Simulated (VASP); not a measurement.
Level of theory: PBE GGA, VASP's PBE PAW potentials (set 64) (plane waves; VASP).

VASP ran on this input.

### KPOINTS
```
kpoints
0
G
12 12 1
```

POSCAR:
```
MoSe2 monolayer
1
    3.3197478777     0.0000000000    -0.0000000000
   -1.6598739389     2.8749861895    -0.0000000000
    0.0000000000     0.0000000000    22.0987391690
Mo Se
1 2
Direct
  0.6666670000   0.3333330000   0.5000000000
  0.3333330000   0.6666670000   0.5755719702
  0.3333330000   0.6666670000   0.4244280298
```

### INCAR
```
ISMEAR=0
LORBIT=11
LASPH=.TRUE.   ! aspherical one-centre terms
ENCUT=400
LMAXMIX=4
SIGMA=0.05
GGA=PE
LCHARG=.FALSE.
NELM=100   ! most electronic steps
EDIFF=1E-6   ! SCF stop (eV)
LVHAR=.TRUE.
LWAVE=.TRUE.
NELMIN=4
PREC=Normal
SYSTEM=MoSe2 monolayer
ALGO=Normal   ! blocked Davidson
LREAL=.FALSE.   ! projection in real space or not
```

POTCAR, in this order: Mo_sv Se (PBE.64 set). Program: vasp_std. Read from the step before: WAVECAR.

Output

**OUTCAR**
```
 ion  position               nearest neighbor table
   1  0.667  0.333  0.500-   2 2.54   3 2.54   2 2.54   3 2.54   2 2.54   3 2.54
   2  0.333  0.667  0.576-   1 2.54   1 2.54   1 2.54
   3  0.333  0.667  0.424-   1 2.54   1 2.54   1 2.54
  LATTYP: Found a hexagonal cell.
 ALAT       =     3.3197478777
 C/A-ratio  =     6.6567522544
 Subroutine PRICEL returns:
 Original cell was already a primitive cell.
 Subroutine GETGRP returns: Found 12 space group operations
The static configuration has the point symmetry D_3h.
The dynamic configuration has the point symmetry D_3h.
 Subroutine INISYM returns: Found 12 space group operations
 Subroutine IBZKPT returns following result:
 Found     19 irreducible k-points:

 Following reciprocal coordinates:
            Coordinates               Weight
  0.000000  0.000000  0.000000      1.000000
  0.083333  0.000000  0.000000      6.000000
  0.166667 -0.000000  0.000000      6.000000
  0.250000  0.000000  0.000000      6.000000
  0.333333 -0.000000  0.000000      6.000000
  0.416667  0.000000  0.000000      6.000000
  0.500000  0.000000  0.000000      3.000000
  0.083333  0.083333  0.000000      6.000000
  0.166667  0.083333  0.000000     12.000000
  0.250000  0.083333  0.000000     12.000000
  0.333333  0.083333  0.000000     12.000000
  0.416667  0.083333  0.000000     12.000000
  0.166667  0.166667  0.000000      6.000000
  0.250000  0.166667  0.000000     12.000000
  0.333333  0.166667  0.000000     12.000000
  0.416667  0.166667  0.000000      6.000000
  0.250000  0.250000  0.000000      6.000000
  0.333333  0.250000  0.000000     12.000000
  0.333333  0.333333  0.000000      2.000000
   k-points           NKPTS =     19   k-points in BZ     NKDIM =     19   number of bands    NBANDS=     17
   number of dos      NEDOS =    301   number of ions     NIONS =      3
   total plane-waves  NPLWV =  27648
...
```

### OSZICAR
```
       N       E                     dE             d eps       ncg     rms          rms(c)
DAV:   1    -0.199868379111E+02   -0.19987E+02   -0.13660E-03   583   0.460E-01    0.796E-04
DAV:   2    -0.199868378986E+02    0.12427E-07   -0.75976E-08   323   0.208E-03    0.515E-04
DAV:   3    -0.199868379215E+02   -0.22904E-07   -0.13836E-08   323   0.932E-04    0.269E-04
DAV:   4    -0.199868379653E+02   -0.43744E-07   -0.58385E-09   323   0.607E-04
   1 F= -.19986838E+02 E0= -.19986838E+02  d E =-.790518E-13
```

### OUTCAR
```
------------------------ aborting loop because EDIFF is reached ----------------------------------------
  FORCE on cell =-STRESS in cart. coord.  units (eV):
  Direction    XX          YY          ZZ          XY          YZ          ZX
  --------------------------------------------------------------------------------------
  Total       -0.0450245     -0.0450246     -0.0549652      0.0000000     -0.0000000      0.0000000
  in kB       -0.3420201     -0.3420201     -0.4175321      0.0000000     -0.0000000      0.0000000
  external PRESSURE =      -0.3671908 kB  Pullay stress =       0.0000000 kB
  volume of cell :      210.92
      direct lattice vectors                 reciprocal lattice vectors
     3.319747878  0.000000000  0.000000000     0.301227695  0.173913879  0.000000000
    -1.659873939  2.874986189  0.000000000     0.000000000  0.347827758  0.000000000
     0.000000000  0.000000000 22.098739169     0.000000000  0.000000000  0.045251450
 POSITION                                       TOTAL-FORCE (eV/Angst)
 -----------------------------------------------------------------------------------
      1.65988      0.95833     11.04937         0.000000     -0.000000      0.000000
     -0.00000      1.91666     12.71941        -0.000000     -0.000000      0.018786
     -0.00000      1.91666      9.37932        -0.000000      0.000000     -0.018786
 -----------------------------------------------------------------------------------
    total drift:                               -0.002056      0.001184      0.000000
  FREE ENERGIE OF THE ION-ELECTRON SYSTEM (eV)
  ---------------------------------------------------
  free  energy   TOTEN  =       -19.9868379653 eV

  energy  without entropy=      -19.9868379653  energy(sigma->0) =      -19.98683797

 total charge

# of ion       s       p       d       tot
------------------------------------------
    1        2.269   6.180   3.920  12.369
    2        1.477   2.324   0.060   3.861
    3        1.477   2.324   0.060   3.861
--------------------------------------------------
tot          5.224  10.828   4.040  20.091
```
(Selected blocks of OUTCAR.)

The cell is a sheet with vacuum, built from MoSe2 (2H layered).
